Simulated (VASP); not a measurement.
OSZICAR of a VASP run on C$_{32}$Si$_{31}$:

### OSZICAR
```
...
RMM:  16    -0.464624287571E+03    0.12462E-04   -0.69239E-04   636   0.518E-02    0.270E-02
RMM:  17    -0.464624303867E+03   -0.16296E-04   -0.12637E-04   643   0.246E-02    0.236E-02
RMM:  18    -0.464624302714E+03    0.11534E-05   -0.29033E-05   434   0.111E-02
   1 F= -.46462430E+03 E0= -.46461652E+03  d E =-.464624E+03  mag=     2.0000
       N       E                     dE             d eps       ncg     rms          rms(c)
DAV:   1    -0.465163342770E+03   -0.53904E+00   -0.12577E+02   650   0.272E+01    0.373E+00
RMM:   2    -0.465328712474E+03   -0.16537E+00   -0.32930E+00   636   0.449E+00    0.191E+00
RMM:   3    -0.465332621546E+03   -0.39091E-02   -0.54119E-01   645   0.173E+00    0.134E+00
RMM:   4    -0.465309882731E+03    0.22739E-01   -0.16631E-01   642   0.845E-01    0.614E-01
RMM:   5    -0.465311843772E+03   -0.19610E-02   -0.49874E-02   652   0.487E-01    0.318E-01
RMM:   6    -0.465313139309E+03   -0.12955E-02   -0.11211E-02   676   0.244E-01    0.194E-01
RMM:   7    -0.465313727844E+03   -0.58854E-03   -0.38864E-03   646   0.130E-01    0.816E-02
RMM:   8    -0.465313850724E+03   -0.12288E-03   -0.10000E-03   685   0.659E-02    0.466E-02
RMM:   9    -0.465313891521E+03   -0.40797E-04   -0.27896E-04   653   0.329E-02    0.259E-02
RMM:  10    -0.465313907183E+03   -0.15662E-04   -0.80105E-05   538   0.190E-02    0.137E-02
RMM:  11    -0.465313911759E+03   -0.45761E-05   -0.35855E-05   445   0.114E-02
   2 F= -.46531391E+03 E0= -.46531342E+03  d E =-.689609E+00  mag=     2.0000
       N       E                     dE             d eps       ncg     rms          rms(c)
DAV:   1    -0.465424824069E+03   -0.11092E+00   -0.99839E+00   680   0.786E+00    0.102E+00
RMM:   2    -0.465437111635E+03   -0.12288E-01   -0.24321E-01   636   0.122E+00    0.533E-01
RMM:   3    -0.465437621972E+03   -0.51034E-03   -0.43943E-02   645   0.488E-01    0.348E-01
RMM:   4    -0.465436502776E+03    0.11192E-02   -0.11206E-02   641   0.227E-01    0.202E-01
RMM:   5    -0.465436568008E+03   -0.65232E-04   -0.29598E-03   653   0.120E-01    0.114E-01
RMM:   6    -0.465436635539E+03   -0.67531E-04   -0.70616E-04   686   0.592E-02    0.558E-02
RMM:   7    -0.465436641379E+03   -0.58408E-05   -0.17056E-04   637   0.290E-02    0.165E-02
RMM:   8    -0.465436645732E+03   -0.43522E-05   -0.44662E-05   465   0.151E-02
   3 F= -.46543665E+03 E0= -.46543622E+03  d E =-.812343E+00  mag=     2.0000
       N       E                     dE             d eps       ncg     rms          rms(c)
DAV:   1    -0.465656610425E+03   -0.21997E+00   -0.45852E+01   652   0.161E+01    0.183E+00
RMM:   2    -0.465691030761E+03   -0.34420E-01   -0.67655E-01   636   0.202E+00    0.848E-01
RMM:   3    -0.465689892110E+03    0.11387E-02   -0.11666E-01   639   0.797E-01    0.519E-01
RMM:   4    -0.465694292237E+03   -0.44001E-02   -0.37744E-02   646   0.402E-01    0.254E-01
RMM:   5    -0.465694918089E+03   -0.62585E-03   -0.62859E-03   687   0.170E-01    0.153E-01
RMM:   6    -0.465694892997E+03    0.25093E-04   -0.11919E-03   648   0.769E-02    0.724E-02
RMM:   7    -0.465694941006E+03   -0.48009E-04   -0.36379E-04   651   0.424E-02    0.212E-02
RMM:   8    -0.465694942182E+03   -0.11765E-05   -0.75344E-05   578   0.205E-02
   4 F= -.46569494E+03 E0= -.46569493E+03  d E =-.258296E+00  mag=     2.0000
       N       E                     dE             d eps       ncg     rms          rms(c)
DAV:   1    -0.465698882553E+03   -0.39415E-02   -0.11246E+00   728   0.254E+00    0.294E-01
RMM:   2    -0.465699785083E+03   -0.90253E-03   -0.16423E-02   636   0.314E-01    0.136E-01
RMM:   3    -0.465699789305E+03   -0.42221E-05   -0.30062E-03   640   0.126E-01    0.888E-02
RMM:   4    -0.465699908189E+03   -0.11888E-03   -0.92706E-04   647   0.624E-02    0.510E-02
RMM:   5    -0.465699921419E+03   -0.13231E-04   -0.16175E-04   664   0.270E-02    0.307E-02
RMM:   6    -0.465699923624E+03   -0.22049E-05   -0.29889E-05   423   0.129E-02
   5 F= -.46569992E+03 E0= -.46569992E+03  d E =-.263278E+00  mag=     2.0000
       N       E                     dE             d eps       ncg     rms          rms(c)
DAV:   1    -0.465801796893E+03   -0.10188E+00   -0.33195E+01   644   0.138E+01    0.154E+00
RMM:   2    -0.465835438033E+03   -0.33641E-01   -0.50440E-01   636   0.177E+00    0.752E-01
RMM:   3    -0.465833528945E+03    0.19091E-02   -0.77632E-02   638   0.689E-01    0.441E-01
RMM:   4    -0.465836542095E+03   -0.30131E-02   -0.25529E-02   643   0.347E-01    0.202E-01
RMM:   5    -0.465837188450E+03   -0.64636E-03   -0.48769E-03   703   0.145E-01    0.124E-01
RMM:   6    -0.465837231945E+03   -0.43495E-04   -0.74129E-04   651   0.609E-02    0.611E-02
RMM:   7    -0.465837264009E+03   -0.32064E-04   -0.26197E-04   642   0.355E-02    0.146E-02
RMM:   8    -0.465837266200E+03   -0.21907E-05   -0.49584E-05   494   0.169E-02
   6 F= -.46583727E+03 E0= -.46583726E+03  d E =-.137343E+00  mag=     2.0000
       N       E                     dE             d eps       ncg     rms          rms(c)
DAV:   1    -0.465837839304E+03   -0.57530E-03   -0.23147E-01   776   0.114E+00    0.134E-01
RMM:   2    -0.465838089491E+03   -0.25019E-03   -0.35785E-03   636   0.149E-01    0.639E-02
RMM:   3    -0.465838085244E+03    0.42470E-05   -0.55898E-04   637   0.583E-02    0.397E-02
RMM:   4    -0.465838104873E+03   -0.19630E-04   -0.17584E-04   639   0.285E-02    0.216E-02
RMM:   5    -0.465838109148E+03   -0.42747E-05   -0.31259E-05   430   0.123E-02
   7 F= -.46583811E+03 E0= -.46583810E+03  d E =-.138186E+00  mag=     2.0000
       N       E                     dE             d eps       ncg     rms          rms(c)
DAV:   1    -0.465868329377E+03   -0.30225E-01   -0.83663E+00   666   0.732E+00    0.781E-01
RMM:   2    -0.465873847388E+03   -0.55180E-02   -0.13277E-01   636   0.919E-01    0.370E-01
RMM:   3    -0.465872709296E+03    0.11381E-02   -0.23506E-02   638   0.372E-01    0.206E-01
RMM:   4    -0.465873455904E+03   -0.74661E-03   -0.59816E-03   644   0.180E-01    0.112E-01
RMM:   5    -0.465873615840E+03   -0.15994E-03   -0.12707E-03   686   0.775E-02    0.642E-02
RMM:   6    -0.465873625182E+03   -0.93423E-05   -0.23825E-04   661   0.361E-02    0.279E-02
RMM:   7    -0.465873633679E+03   -0.84962E-05   -0.60881E-05   555   0.179E-02
   8 F= -.46587363E+03 E0= -.46587363E+03  d E =-.355245E-01  mag=     2.0000
       N       E                     dE             d eps       ncg     rms          rms(c)
DAV:   1    -0.465873658326E+03   -0.33144E-04   -0.67620E-03   752   0.209E-01    0.235E-02
RMM:   2    -0.465873660833E+03   -0.25062E-05   -0.10282E-04   628   0.256E-02    0.105E-02
RMM:   3    -0.465873659142E+03    0.16902E-05   -0.18519E-05   385   0.104E-02    0.559E-03
RMM:   4    -0.465873659446E+03   -0.30385E-06   -0.36023E-06   378   0.463E-03
   9 F= -.46587366E+03 E0= -.46587366E+03  d E =-.355503E-01  mag=     2.0000
       N       E                     dE             d eps       ncg     rms          rms(c)
DAV:   1    -0.465882368173E+03   -0.87090E-02   -0.26013E+00   658   0.420E+00    0.446E-01
RMM:   2    -0.465884857533E+03   -0.24894E-02   -0.51285E-02   636   0.574E-01    0.216E-01
RMM:   3    -0.465884456582E+03    0.40095E-03   -0.85163E-03   638   0.223E-01    0.118E-01
RMM:   4    -0.465884498133E+03   -0.41552E-04   -0.25081E-03   650   0.110E-01    0.690E-02
RMM:   5    -0.465884591305E+03   -0.93172E-04   -0.44980E-04   682   0.493E-02    0.366E-02
RMM:   6    -0.465884595247E+03   -0.39424E-05   -0.81849E-05   573   0.210E-02
  10 F= -.46588460E+03 E0= -.46588459E+03  d E =-.109358E-01  mag=     2.0000
       N       E                     dE             d eps       ncg     rms          rms(c)
DAV:   1    -0.465884774320E+03   -0.18302E-03   -0.39313E-02   768   0.517E-01    0.549E-02
RMM:   2    -0.465884813161E+03   -0.38841E-04   -0.76519E-04   636   0.704E-02    0.268E-02
RMM:   3    -0.465884806321E+03    0.68399E-05   -0.11699E-04   635   0.267E-02    0.152E-02
RMM:   4    -0.465884805819E+03    0.50198E-06   -0.33335E-05   437   0.131E-02
  11 F= -.46588481E+03 E0= -.46588480E+03  d E =-.111464E-01  mag=     2.0000
       N       E                     dE             d eps       ncg     rms          rms(c)
DAV:   1    -0.465886642886E+03   -0.18366E-02   -0.48279E-01   666   0.184E+00    0.188E-01
RMM:   2    -0.465886674265E+03   -0.31380E-04   -0.75324E-03   636   0.218E-01    0.826E-02
RMM:   3    -0.465886555211E+03    0.11905E-03   -0.15679E-03   637   0.908E-02    0.373E-02
RMM:   4    -0.465886579159E+03   -0.23948E-04   -0.33987E-04   650   0.421E-02    0.237E-02
RMM:   5    -0.465886588652E+03   -0.94926E-05   -0.61855E-05   539   0.191E-02
  12 F= -.46588659E+03 E0= -.46588659E+03  d E =-.178283E-02  mag=     2.0000
       N       E                     dE             d eps       ncg     rms          rms(c)
DAV:   1    -0.465886722660E+03   -0.14350E-03   -0.20978E-02   744   0.384E-01    0.381E-02
RMM:   2    -0.465886721742E+03    0.91807E-06   -0.30324E-04   636   0.439E-02    0.162E-02
RMM:   3    -0.465886715570E+03    0.61723E-05   -0.61672E-05   614   0.179E-02    0.746E-03
RMM:   4    -0.465886716241E+03   -0.67116E-06   -0.11676E-05   384   0.785E-03
  13 F= -.46588672E+03 E0= -.46588671E+03  d E =-.191042E-02  mag=     2.0000
       N       E                     dE             d eps       ncg     rms          rms(c)
DAV:   1    -0.465887105810E+03   -0.39024E-03   -0.55063E-02   672   0.624E-01    0.657E-02
RMM:   2    -0.465887143629E+03   -0.37819E-04   -0.10160E-03   636   0.800E-02    0.307E-02
RMM:   3    -0.465887136857E+03    0.67718E-05   -0.18805E-04   640   0.321E-02    0.159E-02
RMM:   4    -0.465887138048E+03   -0.11907E-05   -0.47540E-05   498   0.155E-02
  14 F= -.46588714E+03 E0= -.46588714E+03  d E =-.421807E-03  mag=     2.0000
```

Q: Which electronic solver shows in the log?

A: It is blocked Davidson (DAV) for the opening of each ionic step and then RMM-DIIS (RMM). The INCAR had ALGO = Fast.

Q: How was spin treated?

A: Collinear spin (ISPIN = 2): the summary line carries one mag value, 2.00 μB in the cell.

Q: Can the final energy be trusted as converged?

A: The run converged. It stopped with EDIFF = 1E-5, NELM = 100, NSW = 60 and EDIFFG = -0.03 after 14 ionic steps (PBE GGA, plane waves, VASP's PBE PAW potentials (set 64)).  The supercell is sampled at Γ alone, which is coarse: total energies, pressure and levels can be off, energies of defects by several tenths of an eV.

The cell is a supercell with a defect, built from SiC (zinc blende): vac_Si. The total moment is imposed (NUPDOWN), so this need not be the lowest spin state.
